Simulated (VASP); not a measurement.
Here is the system:

```yaml
crystal:
  lattice:
    - [0.01426, 2.85219, 2.85219]
    - [2.85219, 0.01426, 2.85219]
    - [2.86645, 2.86645, 0.00000]
  atoms:
    - { symbol: Li, position: [0.24991, 0.24991, 0.25009] }
    - { symbol: Li, position: [0.75009, 0.75009, 0.74991] }
    - { symbol: S, position: [0.00000, 0.00000, 0.00000] }
```

These are PBE GGA, VASP's PBE PAW potentials (set 64) (plane waves; VASP) values and carry that method's errors. Run with 600 eV cut-off, 8×8×8 Γ-centred mesh, Gaussian smearing of 0.050 eV, potentials Li_sv S.

**Question.** Predict the energy per atom (σ→0).

**Answer.** 
```yaml
energy per atom (σ→0): -3.998 eV/atom
```

Only differences to runs with the same potentials and settings are physical.

The compound is Li2S in the antifluorite structure. This cell was strained or had an atom moved on purpose. Symmetry was kept, so distortions that lower it aren't found.
